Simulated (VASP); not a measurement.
Consider the following.

```
AgInTe2
1.0
   -3.22061     3.22061     6.36988
    3.22061    -3.22061     6.36988
    3.22061     3.22061    -6.36988
In Ag Te
2 2 4
Direct
  0.50000   0.50000   0.00000
  0.25000   0.75000   0.50000
  0.00000   0.00000   0.00000
  0.75000   0.25000   0.50000
  0.37500   0.37135   0.49635
  0.62865   0.12500   0.00365
  0.87500   0.87865   0.50365
  0.12135   0.62500   0.99635
```

Method: PBE GGA, VASP's PBE PAW potentials (set 64) (plane waves; VASP 6.6.1). Settings: 300 eV cut-off, 3×3×3 Γ-centred mesh, Fermi-Dirac smearing of 0.10 eV, potentials In_d Ag Te.

At this cut-off the stress carries a Pulay error, which pulls relaxed volumes low.

**Question.** Give the stress tensor in GPa (positive for a compressed cell).

**Answer.** 
```
2.52  0.00  0.00
0.00  2.52  0.00
0.00  0.00  2.43
```
The pressure is its mean diagonal, 2.49 GPa.

The structure comes from a computed database's InAgTe2 entry; how it stands against other phases isn't given here. The cell was not relaxed at this level. The k-mesh is coarse (spacing up to 0.46 per Å, 2π included), so the numbers may not be converged in it.
